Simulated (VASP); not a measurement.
Computed with PBEsol GGA, VASP's PBE PAW potentials (set 64) (plane waves; VASP 6.6.1). For the first row: Settings: 400 eV cut-off, 8×8×8 Γ-centred mesh, tetrahedra with Blöchl corrections, potentials Zr_sv Pt.

```tsv
system	energy (eV/atom)
Zr3Pt (space group Pm-3m)	-8.9872
Zr (hcp)	-9.0803
Pt (fcc)	-6.9625
```

The references are the elements' solids at the same level; no temperature or zero-point terms are added.   Spin-orbit coupling is left out; much of its effect on Pt cancels between compound and element.

Q: What is the formation energy per atom of Zr3Pt?

A: The references average (3×(-9.0803) + 1×(-6.9625))/4 = -8.5508 eV, so the formation energy is -8.9872 − (-8.5508) = -0.436 eV/atom.
